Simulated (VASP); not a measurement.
All values below come from MS2 meta-GGA, VASP's PBE PAW potentials (set 64) (plane waves; VASP).

Input for VASP

INCAR:
```
ALGO=Normal
EDIFF=1E-6
EDIFFG=-0.02
ENCUT=520
IBRION=2
ISIF=3
ISMEAR=1
LASPH=.TRUE.
LCHARG=.FALSE.
LMAXMIX=4
LMIXTAU=.TRUE.
LREAL=.FALSE.
LWAVE=.FALSE.
METAGGA=MS2
NELM=100
NSW=60
PREC=Accurate
SIGMA=0.1
SYSTEM=SnO
```

**KPOINTS**
```
Automatic mesh
0
Gamma
7 7 6
0 0 0
```

File POSCAR:
```
SnO
1.0
  3.7906337445   0.0000000000   0.0000000000
  0.0000000000   3.7906337445   0.0000000000
  0.0000000000   0.0000000000   4.6922624935
Sn O
2 2
Direct
  0.5000000000   1.0000000000   0.7516128518
  0.0000000000   0.5000000000   0.2483871482
  0.5000000000   0.5000000000   0.0000000000
  0.0000000000   0.0000000000   0.0000000000
```

POTCAR, in this order: Sn_d O (PBE.64 set). Program: vasp_std.

The resulting files:

### OUTCAR
```
 ion  position               nearest neighbor table
   1  0.500  0.000  0.752-   3 2.22   4 2.22   3 2.22   4 2.22   2 3.55   2 3.55   2 3.55   2 3.55
                             2 3.57   2 3.57   2 3.57   2 3.57
   2  0.000  0.500  0.248-   3 2.22   4 2.22   4 2.22   3 2.22   1 3.55   1 3.55   1 3.55   1 3.55
                             1 3.57   1 3.57   1 3.57   1 3.57
   3  0.500  0.500  0.000-   1 2.22   2 2.22   1 2.22   2 2.22
   4  0.000  0.000  0.000-   1 2.22   2 2.22   2 2.22   1 2.22
  LATTYP: Found a simple tetragonal cell.
 ALAT       =     3.7906337445
 C/A-ratio  =     1.2378569943
 Subroutine PRICEL returns:
 Original cell was already a primitive cell.
 Subroutine GETGRP returns: Found 16 space group operations
The static configuration has the point symmetry D_2d.
 The point group associated with its full space group is D_4h.
The dynamic configuration has the point symmetry D_2d.
 Subroutine INISYM returns: Found 16 space group operations
 Subroutine IBZKPT returns following result:
 Found     40 irreducible k-points:

 Following reciprocal coordinates:
            Coordinates               Weight
  0.000000  0.000000  0.000000      1.000000
  0.142857  0.000000  0.000000      4.000000
  0.285714  0.000000  0.000000      4.000000
...
```

**OSZICAR**
```
       N       E                     dE             d eps       ncg     rms          rms(c)
DAV:   1     0.344950621269E+03    0.34495E+03   -0.18728E+04  1976   0.235E+03
DAV:   2     0.305347399962E+01   -0.34190E+03   -0.33598E+03  2040   0.532E+02
DAV:   3    -0.460392371808E+02   -0.49093E+02   -0.48286E+02  2328   0.180E+02
DAV:   4    -0.478338825185E+02   -0.17946E+01   -0.17895E+01  2152   0.385E+01
DAV:   5    -0.478813223095E+02   -0.47440E-01   -0.47435E-01  2472   0.648E+00    0.106E+01
DAV:   6    -0.233912558696E+02    0.24490E+02   -0.23869E+01  3016   0.788E+01    0.522E+00
DAV:   7    -0.208005684455E+02    0.25907E+01   -0.84159E+00  2520   0.288E+01    0.304E+00
DAV:   8    -0.199018365860E+02    0.89873E+00   -0.85573E-01  2496   0.960E+00    0.153E+00
DAV:   9    -0.206662271224E+02   -0.76439E+00   -0.10968E+00  2000   0.122E+01    0.136E+00
DAV:  10    -0.203485756022E+02    0.31765E+00   -0.27285E-01  2040   0.606E+00    0.819E-01
DAV:  11    -0.203087912649E+02    0.39784E-01   -0.53867E-02  2304   0.181E+00    0.419E-01
DAV:  12    -0.203262138718E+02   -0.17423E-01   -0.93296E-02  1936   0.332E+00    0.154E-01
DAV:  13    -0.203383182766E+02   -0.12104E-01   -0.24551E-02  1952   0.149E+00    0.128E-01
DAV:  14    -0.203387641778E+02   -0.44590E-03   -0.87010E-04  2448   0.250E-01    0.112E-01
DAV:  15    -0.203385593452E+02    0.20483E-03   -0.24231E-04  2592   0.177E-01    0.671E-02
DAV:  16    -0.203385500946E+02    0.92506E-05   -0.38152E-04  2248   0.225E-01    0.180E-02
DAV:  17    -0.203385890348E+02   -0.38940E-04   -0.85599E-05  2040   0.971E-02    0.114E-02
DAV:  18    -0.203386062793E+02   -0.17244E-04   -0.21657E-05  2376   0.378E-02    0.535E-03
DAV:  19    -0.203386043017E+02    0.19776E-05   -0.42726E-06  1800   0.234E-02    0.573E-03
DAV:  20    -0.203386013769E+02    0.29248E-05   -0.10429E-06  1400   0.112E-02    0.317E-03
DAV:  21    -0.203385988857E+02    0.24912E-05   -0.14170E-06  1360   0.139E-02    0.583E-04
DAV:  22    -0.203385990841E+02   -0.19839E-06   -0.24820E-07  1016   0.559E-03
   1 F= -.20338599E+02 E0= -.20338645E+02  d E =-.203386E+02
       N       E                     dE             d eps       ncg     rms          rms(c)
DAV:   1    -0.204821005395E+02   -0.14350E+00   -0.43875E+00  2416   0.334E+01    0.266E+00
DAV:   2    -0.203624037288E+02    0.11970E+00   -0.69077E-01  2728   0.973E+00    0.833E-01
DAV:   3    -0.203381938511E+02    0.24210E-01   -0.43977E-02  2832   0.397E+00    0.412E-01
DAV:   4    -0.203312554500E+02    0.69384E-02   -0.71271E-02  2224   0.528E+00    0.219E-01
DAV:   5    -0.203344322912E+02   -0.31768E-02   -0.20973E-02  2480   0.227E+00    0.103E-01
DAV:   6    -0.203345591991E+02   -0.12691E-03   -0.29477E-03  2072   0.433E-01    0.574E-02
DAV:   7    -0.203351161015E+02   -0.55690E-03   -0.77295E-04  2416   0.418E-01    0.315E-02
DAV:   8    -0.203351341430E+02   -0.18041E-04   -0.17685E-04  2472   0.189E-01    0.168E-02
DAV:   9    -0.203352177992E+02   -0.83656E-04   -0.94444E-05  1968   0.896E-02    0.578E-03
DAV:  10    -0.203352044877E+02    0.13311E-04   -0.85464E-06  2016   0.277E-02    0.324E-03
DAV:  11    -0.203352060646E+02   -0.15769E-05   -0.68010E-06  1696   0.319E-02    0.183E-03
DAV:  12    -0.203352019332E+02    0.41314E-05   -0.82987E-07  1504   0.123E-02    0.621E-04
DAV:  13    -0.203352028880E+02   -0.95480E-06   -0.27084E-07  1016   0.812E-03
   2 F= -.20335203E+02 E0= -.20335248E+02  d E =0.339620E-02
       N       E                     dE             d eps       ncg     rms          rms(c)
DAV:   1    -0.203941330130E+02   -0.58931E-01   -0.17545E+00  2344   0.221E+01    0.162E+00
DAV:   2    -0.203517558247E+02    0.42377E-01   -0.26832E-01  2560   0.619E+00    0.509E-01
DAV:   3    -0.203432796416E+02    0.84762E-02   -0.19810E-02  2976   0.240E+00    0.263E-01
DAV:   4    -0.203408203068E+02    0.24593E-02   -0.22762E-02  2248   0.294E+00    0.125E-01
DAV:   5    -0.203416437144E+02   -0.82341E-03   -0.79816E-03  2504   0.143E+00    0.545E-02
DAV:   6    -0.203414417231E+02    0.20199E-03   -0.14239E-03  2352   0.427E-01    0.362E-02
DAV:   7    -0.203414708546E+02   -0.29132E-04   -0.24754E-04  2008   0.208E-01    0.191E-02
DAV:   8    -0.203413731389E+02    0.97716E-04   -0.76702E-05  2304   0.116E-01    0.823E-03
DAV:   9    -0.203413952955E+02   -0.22157E-04   -0.30082E-05  2176   0.543E-02    0.498E-03
DAV:  10    -0.203413975793E+02   -0.22838E-05   -0.28632E-06  1864   0.267E-02    0.228E-03
DAV:  11    -0.203414016591E+02   -0.40798E-05   -0.36936E-06  1616   0.224E-02    0.117E-03
DAV:  12    -0.203414028870E+02   -0.12279E-05   -0.52733E-07  1040   0.861E-03    0.511E-04
DAV:  13    -0.203414019192E+02    0.96777E-06   -0.98013E-08   984   0.437E-03
   3 F= -.20341402E+02 E0= -.20341455E+02  d E =-.280284E-02
       N       E                     dE             d eps       ncg     rms          rms(c)
DAV:   1    -0.203423850714E+02   -0.98218E-03   -0.27458E-02  2360   0.270E+00    0.206E-01
DAV:   2    -0.203414907212E+02    0.89435E-03   -0.42316E-03  2600   0.773E-01    0.648E-02
DAV:   3    -0.203413379045E+02    0.15282E-03   -0.31392E-04  3008   0.312E-01    0.328E-02
DAV:   4    -0.203412814017E+02    0.56503E-04   -0.37369E-04  2240   0.377E-01    0.160E-02
DAV:   5    -0.203413185232E+02   -0.37122E-04   -0.12569E-04  2512   0.178E-01    0.693E-03
DAV:   6    -0.203413420996E+02   -0.23576E-04   -0.21608E-05  2304   0.495E-02    0.461E-03
DAV:   7    -0.203413597545E+02   -0.17655E-04   -0.39385E-06  1648   0.272E-02    0.239E-03
DAV:   8    -0.203413643837E+02   -0.46292E-05   -0.11416E-06  1312   0.170E-02    0.129E-03
DAV:   9    -0.203413675117E+02   -0.31280E-05   -0.60232E-07  1160   0.896E-03    0.487E-04
DAV:  10    -0.203413678553E+02   -0.34362E-06   -0.12032E-07   984   0.371E-03
   4 F= -.20341368E+02 E0= -.20341421E+02  d E =-.276877E-02
```

### OUTCAR
```
------------------------ aborting loop because EDIFF is reached ----------------------------------------
  FORCE on cell =-STRESS in cart. coord.  units (eV):
  Direction    XX          YY          ZZ          XY          YZ          ZX
  --------------------------------------------------------------------------------------
  Total       -0.0442157     -0.0442157      0.0533552      0.0000000     -0.0000000      0.0000000
  in kB       -1.0605415     -1.0605415      1.2797580      0.0000000     -0.0000000      0.0000000
  external PRESSURE =      -0.2804417 kB  Pullay stress =       0.0000000 kB
  volume of cell :       66.80
      direct lattice vectors                 reciprocal lattice vectors
     3.777859300  0.000000000  0.000000000     0.264700170  0.000000000  0.000000000
     0.000000000  3.777859300 -0.000000000     0.000000000  0.264700170  0.000000000
     0.000000000 -0.000000000  4.680239563     0.000000000  0.000000000  0.213664276
 POSITION                                       TOTAL-FORCE (eV/Angst)
 -----------------------------------------------------------------------------------
      1.88893     -0.00000      3.52224         0.000000      0.000000     -0.015390
      3.77786      1.88893      1.15800        -0.000000     -0.000000      0.015390
      1.88893      1.88893     -0.00000        -0.000000      0.000000      0.000000
      3.77786      3.77786     -0.00000        -0.000000      0.000000      0.000000
 -----------------------------------------------------------------------------------
    total drift:                                0.000000     -0.000000      0.000000
  FREE ENERGIE OF THE ION-ELECTRON SYSTEM (eV)
  ---------------------------------------------------
  free  energy   TOTEN  =       -20.3413678553 eV

  energy  without entropy=      -20.3415263094  energy(sigma->0) =      -20.34142067

 reached required accuracy - stopping structural energy minimisation
```
(Selected blocks of OUTCAR.)

**CONTCAR**
```
SnO
   1.00000000000000
     3.7778593000648666    0.0000000000000000    0.0000000000000000
     0.0000000000000000    3.7778593000648666   -0.0000000000000000
     0.0000000000000000   -0.0000000000000000    4.6802395633234282
  Sn              O
     2     2
Direct
     0.5000000000000000    0.0000000000000000    0.7525767428787936
     1.0000000000000000    0.5000000000000000    0.2474232571212064
     0.5000000000000000    0.5000000000000000    0.0000000000000000
     1.0000000000000000    1.0000000000000000    0.0000000000000000
```

The compound is SnO in the litharge structure. This run relaxes it. Symmetry was kept, so distortions that lower it aren't found. The start is the result of an earlier pass.
